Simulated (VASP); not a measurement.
# Li7NiF8 (a cell with a defect) in VASP: single point with PBE+U

Aim: the single point of Li7NiF8 (a cell with a defect) with PBE+U.

Program: VASP 6.6.1. These are calculated values, not measurements. Logs are shortened: lines on timing, memory, paths and dates and some standing lists are left out, and cuts for length are marked.

### Step 1. Starting point

The cell holds a defect, 16 atoms: a = 5.681 Å, b = 5.681 Å, c = 5.681 Å, α = 60.00°, β = 60.00°, γ = 60.00°.

The cell was built by a generator and needn't be a form met in nature.

### Step 2. Single point, PBE+U, collinear spin, typed start

The input, INCAR:

```
SYSTEM = Li7NiF8
PREC     = Accurate       ! precision mode
ENCUT    = 520            ! plane-wave cutoff, eV
EDIFF    = 1E-6           ! SCF threshold, eV
ISMEAR   = -1             ! smearing method
SIGMA    = 0.1            ! smearing width, eV
LREAL    = Auto         
LASPH    = .True.         ! aspherical terms in the spheres
NELM     = 150            ! most SCF steps
ALGO     = Normal         ! electronic algorithm
ISIF     = 2              ! what is computed and relaxed
LWAVE    = .False.        ! write WAVECAR
LCHARG   = .False.        ! write CHGCAR
ISPIN    = 2              ! spin polarisation
MAGMOM   = 2 0 0 0 0 0 0 0 0 0 0 0 0 0 0 0 ! initial moments
LORBIT   = 11             ! projections on sites
LMAXMIX  = 4              ! l up to which the mixer works
LDAU     = .True.         ! DFT+U
LDAUTYPE = 2            
LDAUL    = 2 -1 -1        ! shell
LDAUU    = 4.78 0 0       ! U, eV
LDAUJ    = 0 0 0        
LDAUPRINT= 1            
GGA      = PE             ! functional
NELECT   = 86.0         
NBANDS   = 62             ! bands
```

The input, KPOINTS:

```
Automatic mesh
0
Gamma
  5 5 5
  0 0 0
```

The input, POSCAR:

```
Li7NiF8
1.0
    0.0000000000      4.0170254700      4.0170254700
    4.0170254700      0.0000000000      4.0170254700
    4.0170254700      4.0170254700      0.0000000000
Ni Li F
1 7 8
Direct
    0.0000000000      0.0000000000      0.0000000000
    0.0000000000      0.0000000000      0.5000000000
    0.0000000000      0.5000000000      0.0000000000
    0.0000000000      0.5000000000      0.5000000000
    0.5000000000      0.0000000000      0.0000000000
    0.5000000000      0.0000000000      0.5000000000
    0.5000000000      0.5000000000      0.0000000000
    0.5000000000      0.5000000000      0.5000000000
    0.2500000000      0.2500000000      0.2500000000
    0.2516869320      0.2516869320      0.7483130680
    0.2516869320      0.7483130680      0.2516869320
    0.2516869320      0.7483130680      0.7483130680
    0.7483130680      0.2516869320      0.2516869320
    0.7483130680      0.2516869320      0.7483130680
    0.7483130680      0.7483130680      0.2516869320
    0.7500000000      0.7500000000      0.7500000000
```

Potentials or basis: VASP PAW PBE potentials, release 64 (Ni, Li_sv, F).

Command:

```console
$ cat potpaw_PBE.64/Ni/POTCAR potpaw_PBE.64/Li_sv/POTCAR potpaw_PBE.64/F/POTCAR > POTCAR
$ mpirun -np 1 vasp_std > vasp.out
```

OUTCAR:

```text
SYSTEM = Li7NiF8
   PREC = Accurate
   ENCUT = 520
   EDIFF = 1E-6
   ISMEAR = -1
   LREAL = Auto
   LASPH = .True.
   NELM = 150
   ISIF = 2
   ISPIN = 2
   LORBIT = 11
   GGA = PE
   NELECT = 86.0

 ion  position               nearest neighbor table
   1  0.000  0.000  0.000-  10 2.02  11 2.02  12 2.02  13 2.02  14 2.02  15 2.02   2 2.84   3 2.84
                             5 2.84   2 2.84   4 2.84   6 2.84   3 2.84   4 2.84   7 2.84   5 2.84
   2  0.000  0.000  0.500-   9 2.01  16 2.01  12 2.01  13 2.01  14 2.01  11 2.01   1 2.84   1 2.84

   3  0.000  0.500  0.000-   9 2.01  16 2.01  12 2.01  13 2.01  15 2.01  10 2.01   1 2.84   1 2.84

   4  0.000  0.500  0.500-   9 2.01  16 2.01  11 2.01  14 2.01  15 2.01  10 2.01   1 2.84   1 2.84
[... 7 lines left out ...]
   8  0.500  0.500  0.500-  10 1.99  11 1.99  12 1.99  13 1.99  14 1.99  15 1.99
   9  0.250  0.250  0.250-   2 2.01   3 2.01   4 2.01   5 2.01   6 2.01   7 2.01
  10  0.252  0.252  0.748-   8 1.99   4 2.01   5 2.01   6 2.01   3 2.01   1 2.02
  11  0.252  0.748  0.252-   8 1.99   4 2.01   5 2.01   7 2.01   2 2.01   1 2.02
  12  0.252  0.748  0.748-   8 1.99   3 2.01   6 2.01   7 2.01   2 2.01   1 2.02
  13  0.748  0.252  0.252-   8 1.99   3 2.01   6 2.01   7 2.01   2 2.01   1 2.02
  14  0.748  0.252  0.748-   8 1.99   4 2.01   5 2.01   7 2.01   2 2.01   1 2.02
  15  0.748  0.748  0.252-   8 1.99   4 2.01   5 2.01   6 2.01   3 2.01   1 2.02
  16  0.750  0.750  0.750-   2 2.01   3 2.01   4 2.01   5 2.01   6 2.01   7 2.01

  LATTYP: Found a face centered cubic cell.
 ALAT       =     8.0340509400

  Lattice vectors:

 A1 = (   0.0000000000,   4.0170254700,   4.0170254700)
 A2 = (   4.0170254700,   0.0000000000,   4.0170254700)
 A3 = (   4.0170254700,   4.0170254700,   0.0000000000)

Analysis of symmetry for initial positions (statically):
=====================================================================
 Subroutine PRICEL returns:
 Original cell was already a primitive cell.

 Routine SETGRP: Setting up the symmetry group for a
 face centered cubic supercell.

 Subroutine GETGRP returns: Found 48 space group operations
 (whereof 48 operations were pure point group operations)
 out of a pool of 48 trial point group operations.

The static configuration has the point symmetry O_h .

Analysis of symmetry for dynamics (positions and initial velocities):
=====================================================================
 Subroutine PRICEL returns:
 Original cell was already a primitive cell.

 Routine SETGRP: Setting up the symmetry group for a
 face centered cubic supercell.

 Subroutine GETGRP returns: Found 48 space group operations
 (whereof 48 operations were pure point group operations)
 out of a pool of 48 trial point group operations.

The dynamic configuration has the point symmetry O_h .

Analysis of structural, dynamic, and magnetic symmetry:
=====================================================================
 Subroutine PRICEL returns:
 Original cell was already a primitive cell.

 Routine SETGRP: Setting up the symmetry group for a
 face centered cubic supercell.

 Subroutine GETGRP returns: Found 48 space group operations
 (whereof 48 operations were pure point group operations)
 out of a pool of 48 trial point group operations.

The overall configuration has the point symmetry O_h .

 Subroutine INISYM returns: Found 48 space group operations
 (whereof 48 operations are pure point group operations),
 and found     1 'primitive' translations

----------------------------------------------------------------------------------------

                                     Primitive cell

  volume of cell :     129.6414

  direct lattice vectors                    reciprocal lattice vectors
     0.000000000  4.017025470  4.017025470    -0.124470209  0.124470209  0.124470209
     4.017025470  0.000000000  4.017025470     0.124470209 -0.124470209  0.124470209
     4.017025470  4.017025470  0.000000000     0.124470209  0.124470209 -0.124470209

  length of vectors
     5.680931900  5.680931900  5.680931900     0.215588726  0.215588726  0.215588726

  position of ions in fractional coordinates (direct lattice)
     0.000000000  0.000000000  0.000000000
     0.000000000  0.000000000  0.500000000
     0.000000000  0.500000000  0.000000000
     0.000000000  0.500000000  0.500000000
     0.500000000  0.000000000  0.000000000
     0.500000000  0.000000000  0.500000000
[... 8 lines left out ...]
     0.748313068  0.748313068  0.251686932
     0.750000000  0.750000000  0.750000000
[... 101 lines left out ...]
 LDA+U is selected, type is set to LDAUTYPE =  2
   angular momentum for each species LDAUL =     2   -1   -1
   U (eV)           for each species LDAUU =   4.8  0.0  0.0
   J (eV)           for each species LDAUJ =   0.0  0.0  0.0
   GGA     = PE    functional components
   LHFCALC =     F    Hartree Fock is set to
   AEXX    =    0.0000 exact exchange contribution
   IVDW    =     0    specifies the selected vdW correction
   LEPSILON=     F    determine dielectric tensor
   LRPA    =     F    only Hartree local field effects (RPA)
 spin polarized calculation
  energy-cutoff  :      520.00
  volume of cell :      129.64
 maximum number of plane-waves:      3517
 NGX is ok and might be reduce to    42
   NGX = 21   NGY = 21   NGZ = 21

atom =   1  type =  1  l = 2

 onsite density matrix

spin component  1

  0.9809  0.0000  0.0000 -0.0000  0.0000
  0.0000  0.9809  0.0000 -0.0000  0.0000
  0.0000  0.0000  1.0313  0.0000  0.0000
 -0.0000 -0.0000  0.0000  0.9809  0.0000
  0.0000  0.0000  0.0000  0.0000  1.0313

spin component  2

  0.9792  0.0000 -0.0000 -0.0000 -0.0000
  0.0000  0.9792  0.0000 -0.0000 -0.0000
 -0.0000  0.0000  0.1244 -0.0000  0.0000
 -0.0000 -0.0000 -0.0000  0.9792  0.0000
 -0.0000 -0.0000  0.0000  0.0000  0.1244

 occupancies and eigenvectors

  o =  0.1244  v =  0.0000  0.0000  0.0000  0.0000  0.0000  0.0000 -0.0000  1.0000  0.0000 -0.0049      0.0000  0.0000  0.0000  0.0000  0.0000  0.0000  0.0000  0.0000  0.0000  0.0000
  o =  0.1244  v =  0.0000  0.0000  0.0000  0.0000  0.0000  0.0000 -0.0000  0.0049 -0.0000  1.0000      0.0000  0.0000  0.0000  0.0000  0.0000  0.0000  0.0000  0.0000  0.0000  0.0000
  o =  0.9792  v =  0.0000  0.0000  0.0000  0.0000  0.0000  0.0000 -0.4373 -0.0000 -0.8993 -0.0000      0.0000  0.0000  0.0000  0.0000  0.0000  0.0000  0.0000  0.0000  0.0000  0.0000
  o =  0.9792  v =  0.0000  0.0000  0.0000  0.0000  0.0000  0.0000 -0.8993 -0.0000  0.4373 -0.0000      0.0000  0.0000  0.0000  0.0000  0.0000  0.0000  0.0000  0.0000  0.0000  0.0000
  o =  0.9792  v =  0.0000  0.0000  0.0000  0.0000  0.0000  1.0000  0.0000  0.0000  0.0000  0.0000      0.0000  0.0000  0.0000  0.0000  0.0000  0.0000  0.0000  0.0000  0.0000  0.0000
  o =  0.9809  v =  1.0000  0.0000  0.0000  0.0000  0.0000  0.0000  0.0000  0.0000  0.0000  0.0000      0.0000  0.0000  0.0000  0.0000  0.0000  0.0000  0.0000  0.0000  0.0000  0.0000
  o =  0.9809  v =  0.0000 -0.0648 -0.0000  0.9979 -0.0000  0.0000  0.0000  0.0000  0.0000  0.0000      0.0000  0.0000  0.0000  0.0000  0.0000  0.0000  0.0000  0.0000  0.0000  0.0000
  o =  0.9809  v =  0.0000  0.9979  0.0000  0.0648  0.0000  0.0000  0.0000  0.0000  0.0000  0.0000      0.0000  0.0000  0.0000  0.0000  0.0000  0.0000  0.0000  0.0000  0.0000  0.0000
  o =  1.0313  v =  0.0000  0.0000 -0.0922  0.0000  0.9957  0.0000  0.0000  0.0000  0.0000  0.0000      0.0000  0.0000  0.0000  0.0000  0.0000  0.0000  0.0000  0.0000  0.0000  0.0000
  o =  1.0313  v =  0.0000 -0.0000  0.9957  0.0000  0.0922  0.0000  0.0000  0.0000  0.0000  0.0000      0.0000  0.0000  0.0000  0.0000  0.0000  0.0000  0.0000  0.0000  0.0000  0.0000

 number of electron      85.9999893 magnetization       2.0000002

 Free energy of the ion-electron system (eV)
  ---------------------------------------------------
  ext. energy  EPLUGINS =         0.00000000
  ---------------------------------------------------
  free energy    TOTEN  =       -78.92304605 eV

  energy without entropy =      -78.92304605  energy(sigma->0) =      -78.92304605

 E-fermi :   2.4194     XC(G=0): -10.3226

 val. band max:        0.1548325326   @ k =   0.0000   0.0000   0.0000
 cond. band min:       5.1902902880   @ k =   0.4000   0.4000   0.0000
 fundamental gap:      5.0354577554
 Fermi energy:         2.4194037049

 spin component 1

 k-point     1 :       0.0000    0.0000    0.0000
  band No.  band energies     occupation
      1     -40.9682      1.00000
      2     -40.7803      1.00000
      3     -40.7412      1.00000
      4     -40.7412      1.00000
      5     -40.7412      1.00000
      6     -40.7256      1.00000
[... 569 lines left out ...]
     54      14.9318      0.00000
     55      15.0981      0.00000
 Fermi energy:         2.4194037049

 spin component 2

 k-point     1 :       0.0000    0.0000    0.0000
  band No.  band energies     occupation
      1     -40.9625      1.00000
      2     -40.7805      1.00000
      3     -40.7415      1.00000
      4     -40.7415      1.00000
      5     -40.7415      1.00000
      6     -40.7259      1.00000
[... 569 lines left out ...]
     54      15.0244      0.00000
     55      15.1397      0.00000
 [bands above 55 left out]

------------------------ aborting loop because EDIFF is reached ----------------------------------------

  FORCE on cell =-STRESS in cart. coord.  units (eV):
  Direction    XX          YY          ZZ          XY          YZ          ZX
  --------------------------------------------------------------------------------------
  -------------------------------------------------------------------------------------
  Total       -3.5449709     -3.5449709     -3.5449709     -0.0000000      0.0000000     -0.0000000
  in kB      -43.8106311    -43.8106311    -43.8106311     -0.0000000      0.0000000     -0.0000000
  external PRESSURE =     -43.8106311 kB  Pullay stress =       0.0000000 kB

 VOLUME and BASIS-vectors are now :
 -----------------------------------------------------------------------------
  energy-cutoff  :      520.00
  volume of cell :      129.64
      direct lattice vectors                 reciprocal lattice vectors
     0.000000000  4.017025470  4.017025470    -0.124470209  0.124470209  0.124470209
     4.017025470  0.000000000  4.017025470     0.124470209 -0.124470209  0.124470209
     4.017025470  4.017025470  0.000000000     0.124470209  0.124470209 -0.124470209

 POSITION                                       TOTAL-FORCE (eV/Angst)
 -----------------------------------------------------------------------------------
      0.00000      0.00000      0.00000        -0.000000     -0.000000      0.000000
      2.00851      2.00851      0.00000        -0.000000     -0.000000     -0.000000
      2.00851      0.00000      2.00851        -0.000000     -0.000000      0.000000
      4.01703      2.00851      2.00851        -0.000000     -0.000000     -0.000000
      0.00000      2.00851      2.00851        -0.000000     -0.000000      0.000000
      2.00851      4.01703      2.00851        -0.000000     -0.000000     -0.000000
[... 8 lines left out ...]
      4.01703      4.01703      6.01199        -0.000000     -0.000000      0.325674
      6.02554      6.02554      6.02554        -0.000000     -0.000000     -0.000000
 -----------------------------------------------------------------------------------
    total drift:                                0.000000     -0.000000      0.000000

  FREE ENERGIE OF THE ION-ELECTRON SYSTEM (eV)
  ---------------------------------------------------
  free  energy   TOTEN  =       -78.9230460498 eV

  energy  without entropy=      -78.9230460495  energy(sigma->0) =      -78.92304605

 total charge

# of ion       s       p       d       tot
------------------------------------------
    1        0.301   0.386   8.166   8.854
    2        2.015   0.046   0.000   2.061
    3        2.015   0.046   0.000   2.061
    4        2.015   0.046   0.000   2.061
    5        2.015   0.046   0.000   2.061
    6        2.015   0.046   0.000   2.061
[... 8 lines left out ...]
   15        1.730   4.393   0.000   6.123
   16        1.728   4.397   0.000   6.125
--------------------------------------------------
tot         28.245  35.855   8.166  72.266

 magnetization (x)

# of ion       s       p       d       tot
------------------------------------------
    1        0.005   0.004   1.817   1.826
    2       -0.000  -0.000   0.000  -0.000
    3       -0.000  -0.000   0.000  -0.000
    4       -0.000  -0.000   0.000  -0.000
    5       -0.000  -0.000   0.000  -0.000
    6       -0.000  -0.000   0.000  -0.000
[... 8 lines left out ...]
   15        0.002   0.026   0.000   0.028
   16       -0.000  -0.000   0.000  -0.000
--------------------------------------------------
tot          0.015   0.162   1.817   1.994
```

Wall time 3.9 min (1 thread of Intel Xeon Platinum 8488C (Sapphire Rapids), shared host); peak memory 0.36 GiB.

What came out:

| Property | Result |
| --- | --- |
| Free energy | -78.9230 eV |
| Largest force | 0.326 eV/Å |
| Band gap on the k mesh | 5.04 eV, indirect (least direct gap 5.04 eV) |
| Net moment | 2.00 μB per cell |
| Site moments | Ni +1.83; Li -0.00, +0.00; F -0.00, +0.03 μB |
| Valence electrons inside the program's atomic spheres | Ni 8.85; Li 2.06; F 6.12 |

Forces on the atoms (eV/Å):
```
Ni   0.000  0.000  0.000
Li   0.000  0.000  0.000
Li   0.000  0.000  0.000
Li   0.000  0.000  0.000
Li   0.000  0.000  0.000
Li   0.000  0.000  0.000
Li   0.000  0.000  0.000
Li   0.000  0.000  0.000
F    0.000  0.000  0.000
F    0.000  0.000 -0.326
F    0.000 -0.326  0.000
F    0.326  0.000  0.000
F   -0.326  0.000  0.000
F    0.000  0.326  0.000
F    0.000  0.000  0.326
F    0.000  0.000  0.000
```

Eigenvalues of the final occupation matrices:
```
    site  spin  trace               eigenvalues
site 1 d     1   5.01  0.98 0.98 0.98 1.03 1.03
site 1 d     2   3.19  0.12 0.12 0.98 0.98 0.98
```

Caveat: the cell carries a net charge on a neutralising background, which shifts energy and pressure; the cell is charged against a uniform background, so pressure and absolute levels hang on convention; the cutoff is under 1.25 times the usual one of these potentials, so pressure, stress and relaxed cells hold a basis-set (Pulay) error.
